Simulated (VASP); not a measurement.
# SrTlBr3 with BLYP: from relaxation to properties, part 4 of 6

Wanted: the relaxed cell of SrTlBr3 and its properties. The cell is invented: it takes the structure of a Materials Project entry for RbSrCl3 (space group 221 there), with some of its atoms replaced by other elements, volume scaled by an estimate. It may not be a known or stable phase.

VASP 6.6.1; BLYP; plane waves and PAW (Tl_d, Sr_sv, Br); invented cell.

So far, gap on the k-mesh (eV): step 2 (rough relaxation of the start cell) 3.32; step 3 (relaxing cell and atoms (BLYP)) 3.12; step 6 (total and projected DOS (BLYP)) 3.06. The relaxed cell has a = 6.076 Å (conventional setting).

**7. Electric field gradients (BLYP)**

Field gradients probe how far the charge around each nucleus departs from cubic symmetry; LASPH keeps the non-spherical terms inside the spheres.

Contents of INCAR:

```
SYSTEM = SrTlBr3
PREC = Accurate
ENCUT = 400
EDIFF = 1E-07
NELM = 100
ISMEAR = 0
SIGMA = 0.05
LREAL = .FALSE.
ALGO = Normal
GGA = B5
ALDAX = 1
AGGAX = 1
AGGAC = 1
ALDAC = 0
NBANDS = 28
LORBIT = 11
LWAVE = .FALSE.
LCHARG = .FALSE.
KPAR = 2
LEFG = .TRUE.
LASPH = .TRUE.
```

Contents of POSCAR:

```
SrTlBr3
1.0
    6.0756620906      0.0000000000      0.0000000000
    0.0000000000      6.0756620906      0.0000000000
    0.0000000000      0.0000000000      6.0756620906
Tl Sr Br
1 1 3
Direct
    0.5000000000      0.5000000000      0.5000000000
    0.0000000000      0.0000000000      0.0000000000
    0.5000000000      0.0000000000      0.0000000000
    0.0000000000      0.5000000000      0.0000000000
    0.0000000000      0.0000000000      0.5000000000
```

Contents of KPOINTS:

```
Automatic mesh
0
Gamma
4 4 4
0 0 0
```

The projector-augmented-wave data sets are Tl_d, Sr_sv and Br (PBE family, release 64).

The run is started by

```sh
$ mpirun -np 2 vasp_std
```

The program printed:

```text
[... set-up lines as in an earlier step ...]
 entering main loop
       N       E                     dE             d eps       ncg     rms          rms(c)
DAV:   1     0.265125222556E+03    0.26513E+03   -0.16652E+04   560   0.107E+03
DAV:   2     0.509485108207E+01   -0.26003E+03   -0.25431E+03   724   0.243E+02
DAV:   3    -0.155355097527E+02   -0.20630E+02   -0.20561E+02   648   0.657E+01
DAV:   4    -0.165127280909E+02   -0.97722E+00   -0.97644E+00   968   0.113E+01
DAV:   5    -0.165185147118E+02   -0.57866E-02   -0.57854E-02   752   0.947E-01    0.146E+01
DAV:   6    -0.155155507218E+02    0.10030E+01   -0.15973E+00   672   0.495E+00    0.954E+00
DAV:   7    -0.151966862403E+02    0.31886E+00   -0.16868E+00   648   0.446E+00    0.159E+00
DAV:   8    -0.151711593657E+02    0.25527E-01   -0.26595E-01   672   0.198E+00    0.359E-01
DAV:   9    -0.151674722041E+02    0.36872E-02   -0.14822E-02   692   0.470E-01    0.302E-01
DAV:  10    -0.151673884834E+02    0.83721E-04   -0.31670E-03   680   0.264E-01    0.748E-02
DAV:  11    -0.151673334440E+02    0.55039E-04   -0.15689E-03   632   0.186E-01    0.419E-02
DAV:  12    -0.151673642294E+02   -0.30785E-04   -0.18028E-04   720   0.544E-02    0.253E-02
DAV:  13    -0.151673688362E+02   -0.46068E-05   -0.84832E-06   720   0.134E-02    0.186E-02
DAV:  14    -0.151673708503E+02   -0.20141E-05   -0.48918E-06   628   0.117E-02    0.174E-03
DAV:  15    -0.151673708601E+02   -0.98476E-08   -0.14441E-07   560   0.196E-03
ion   1
     0.0000000     0.0000000     0.0000000     0.0000000     0.0000000     0.0000000
     0.0000685     0.0000000     0.0000000     0.0000000     0.0000000     0.0000000
     0.0000943     0.0000000     0.0000000     0.0000000     0.0000000     0.0000000
     0.0001298     0.0000000     0.0000000     0.0000000     0.0000000     0.0000000
     0.0001788     0.0000000     0.0000000     0.0000000     0.0000000     0.0000000

     0.0000000    -0.0000000     0.0000000     0.0000000     0.0000000     0.0000000
     0.0000685    -0.0000000     0.0000000     0.0000000     0.0000000     0.0000000
     0.0000943    -0.0000000     0.0000000     0.0000000     0.0000000     0.0000000
     0.0001298    -0.0000000     0.0000000     0.0000000     0.0000000     0.0000000
     0.0001788    -0.0000000     0.0000000     0.0000000     0.0000000     0.0000000

ion   2
     0.0000000    -0.0000000     0.0000000    -0.0000000    -0.0000000     0.0000000
     0.0000516    -0.0000000     0.0000000    -0.0000000    -0.0000000     0.0000000
     0.0000711    -0.0000000     0.0000000    -0.0000000    -0.0000000     0.0000000
     0.0000979    -0.0000000     0.0000000    -0.0000000    -0.0000000     0.0000000
     0.0001348    -0.0000000     0.0000000    -0.0000000    -0.0000000     0.0000000

     0.0000000    -0.0000000     0.0000000    -0.0000000    -0.0000000     0.0000000
     0.0000516    -0.0000000     0.0000000    -0.0000000    -0.0000000     0.0000000
     0.0000711    -0.0000000     0.0000000    -0.0000000    -0.0000000     0.0000000
     0.0000979    -0.0000000     0.0000000    -0.0000000    -0.0000000     0.0000000
     0.0001348    -0.0000000     0.0000000    -0.0000000    -0.0000000     0.0000000

ion   3
     0.0000000     0.0000000    -0.0000000    -0.0702206    -0.0000000     0.1216256
     0.0000501     0.0000000    -0.0000000    -0.0702206    -0.0000000     0.1216256
     0.0000689     0.0000000    -0.0000000    -0.0702206    -0.0000000     0.1216256
     0.0000949     0.0000000    -0.0000000    -0.0702206    -0.0000000     0.1216256
     0.0001307     0.0000000    -0.0000000    -0.0702206    -0.0000000     0.1216256

     0.0000000     0.0000000    -0.0000000    16.9957313     0.0000000   -29.4374701
     0.0000501     0.0000000    -0.0000000    16.9949859     0.0000000   -29.4361790
     0.0000689     0.0000000    -0.0000000    16.9945770     0.0000000   -29.4354709
     0.0000949     0.0000000    -0.0000000    16.9939198     0.0000000   -29.4343325
     0.0001307     0.0000000    -0.0000000    16.9928688     0.0000000   -29.4325122

ion   4
     0.0000000     0.0000000     0.0000000    -0.0702206     0.0000000    -0.1216256
     0.0000501     0.0000000     0.0000000    -0.0702206     0.0000000    -0.1216256
     0.0000689     0.0000000     0.0000000    -0.0702206     0.0000000    -0.1216256
     0.0000949     0.0000000     0.0000000    -0.0702206     0.0000000    -0.1216256
     0.0001307     0.0000000     0.0000000    -0.0702206     0.0000000    -0.1216256

     0.0000000     0.0000000     0.0000000    16.9957313     0.0000000    29.4374701
     0.0000501     0.0000000     0.0000000    16.9949859     0.0000000    29.4361790
     0.0000689     0.0000000     0.0000000    16.9945770     0.0000000    29.4354709
     0.0000949     0.0000000     0.0000000    16.9939198     0.0000000    29.4343325
     0.0001307     0.0000000     0.0000000    16.9928688     0.0000000    29.4325122

ion   5
     0.0000000    -0.0000000    -0.0000000     0.1404411     0.0000000    -0.0000000
     0.0000501    -0.0000000    -0.0000000     0.1404411     0.0000000    -0.0000000
     0.0000689    -0.0000000    -0.0000000     0.1404411     0.0000000    -0.0000000
     0.0000949    -0.0000000    -0.0000000     0.1404411     0.0000000    -0.0000000
     0.0001307    -0.0000000    -0.0000000     0.1404412     0.0000000    -0.0000000

     0.0000000    -0.0000000     0.0000000   -33.9914626    -0.0000000    -0.0000000
     0.0000501    -0.0000000     0.0000000   -33.9899717    -0.0000000    -0.0000000
     0.0000689    -0.0000000     0.0000000   -33.9891541    -0.0000000    -0.0000000
     0.0000949    -0.0000000     0.0000000   -33.9878396    -0.0000000    -0.0000000
     0.0001307    -0.0000000     0.0000000   -33.9857377    -0.0000000    -0.0000000

   1 F= -.15167371E+02 E0= -.15167371E+02  d E =-.766397E-12
```

Run time: 49 s. Hardware: 2 MPI ranks of AMD EPYC 9R14 (Zen 4), shared host; peak memory 0.46 GiB.

OUTCAR, selected parts (step 7):

```text
   NELECT =      44.0000    total number of electrons

 E-fermi :  -0.6140

 k-point     1 :       0.0000    0.0000    0.0000
  band No.  band energies     occupation
    ...
     18      -1.2502      2.00000
     19      -1.2502      2.00000
     20      -1.1393      2.00000
     21      -1.1393      2.00000
     22      -1.1393      2.00000
     23       3.2693      0.00000
     24       3.2693      0.00000
     25       3.2693      0.00000
     26       4.4749      0.00000
     27       4.4749      0.00000
    ...

  Total       -0.0043116     -0.0043116     -0.0043116     -0.0000000      0.0000000     -0.0000000
  in kB       -0.0308009     -0.0308009     -0.0308009     -0.0000000      0.0000000     -0.0000000
  external PRESSURE =      -0.0308009 kB  Pullay stress =       0.0000000 kB

  FREE ENERGIE OF THE ION-ELECTRON SYSTEM (eV)
  ---------------------------------------------------
  free  energy   TOTEN  =       -15.1673708601 eV

  energy  without entropy=      -15.1673708601  energy(sigma->0) =      -15.16737086

 Electric field gradients after diagonalization (V/A^2)
 (convention: |V_zz| > |V_xx| > |V_yy|)
----------------------------------------------------------------------
 ion       V_xx      V_yy      V_zz     asymmetry (V_yy - V_xx)/ V_zz
----------------------------------------------------------------------
   1      -0.000    -0.000     0.000       0.304
   2       0.000     0.000     0.000      -0.492
   3     -22.065   -22.065    44.131       0.000
   4     -22.065   -22.065    44.131       0.000
   5     -22.065   -22.065    44.131       0.000
----------------------------------------------------------------------

[... 9 parts as in an earlier step ...]

[... 9 further parts left out ...]
```

This step gave:

```yaml
bands: 28
irreducible_k_points: 10
fermi_energy: -0.614 eV
pressure: -0.003080 GPa
valence_top_at_k: 0.5, 0.5, 0.5
conduction_bottom_at_k: 0.5, 0, 0
least_direct_gap_at_k: 0.5, 0, 0
gap_on_the_k_mesh: 2.999 eV
least_direct_gap_on_the_k_mesh: 3.298 eV
```

Electric field gradients, by row:

```
atom  Vxx (V/Å²)  Vyy (V/Å²)  Vzz (V/Å²)  asymmetry
 Tl1           0           0           0          -
 Sr2           0           0           0          -
 Br3      -22.07      -22.07       44.13          0
 Br4      -22.07      -22.07       44.13          0
 Br5      -22.07      -22.07       44.13          0
```

The largest gradient, 44.13 V/Å², sits on Br3 and like sites; times the quadrupole moment of a nucleus that has one, it gives the coupling that NMR and NQR see.

[end of part 4 of 6]

[Lines on the potential files, build, host, timing and source positions are cut from VASP's logs without a mark.]

[Logs are printed without paths, hosts, clocks, repeated set-up lines and the standing remarks that a program may print on its own settings, such as how far it seeks lower states.]

[Hosts, paths, dates, database ids (printed as entryN), source tags and the programs' standing remarks are cut or masked in the printed files.]

[A measured line is paired with the nearest computed mode of its activity, which favours agreement.]

[In band tables of VASP the shares of atoms and orbitals are scaled to a sum of 1 inside the atoms' spheres.]
